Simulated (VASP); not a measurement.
Input of a VASP 6.6.1 run:

File INCAR:

```
SYSTEM = CsClO2
PREC = Accurate
ENCUT = 520
EDIFF = 1E-7
ISMEAR = -1
SIGMA = 0.05
LREAL = .FALSE.
LASPH = .TRUE.
NELM = 100
ALGO = Normal
ISIF = 2
LWAVE = .FALSE.
LCHARG = .FALSE.
GGA = PE
NBANDS = 38
```

File KPOINTS:

```
Automatic mesh
0
G
  6 6 3
  0 0 0
```

The input POSCAR:

```
CsClO2
1.0
    3.3841850000     -3.4221460000      0.0000000000
    3.3841850000      3.4221460000      0.0000000000
    0.0000000000      0.0000000000      8.5735950000
Cs Cl O
2 2 4
Direct
    0.5018740000      0.4954300000     -0.0024930000
    0.4990980000      0.4953520000      0.5033990000
    0.0219360000      0.9609610000      0.7487560000
    0.9781470000      0.0282850000      0.2512250000
    0.3424790000      0.0368810000      0.7486680000
    0.9666750000      0.6553420000      0.7532850000
    0.0366880000      0.3437890000      0.2460450000
    0.6556450000      0.9565800000      0.2466080000
```

Potentials or basis: VASP PAW PBE potentials, release 64 (Cs_sv, Cl, O).

Run with:

```bash
$ cat potpaw_PBE.64/Cs_sv/POTCAR potpaw_PBE.64/Cl/POTCAR potpaw_PBE.64/O/POTCAR > POTCAR
$ mpirun -np 1 vasp_std > vasp.out
```

Predict the largest force.

3.334 eV/Å.

Estimate the band gap on the k mesh.

2.37 eV, indirect (least direct gap 2.63 eV).

Predict the pressure.

2.0 GPa.

Forces in eV/Å, atoms in the order of the input:
```
Cs  -0.016 -0.006  0.070
Cs   0.006 -0.007 -0.088
Cl   2.313  2.400 -0.067
Cl  -0.995 -1.071  0.027
O    0.118 -0.427 -0.011
O   -2.401 -1.989  0.046
O    0.943  0.870 -0.002
O    0.031  0.231  0.027
```

Caveat: spin-orbit coupling is left out, which moves the levels of the heavy elements; an odd mesh through Γ misses points on the zone boundary, where band edges often lie.

Cost: the PBE single point behind this (8 atoms in its input) took 8.1 min (wall time) on one MPI rank of Intel Xeon Platinum 8259CL (Skylake/Cascade Lake). The host was shared, so the time is rough.
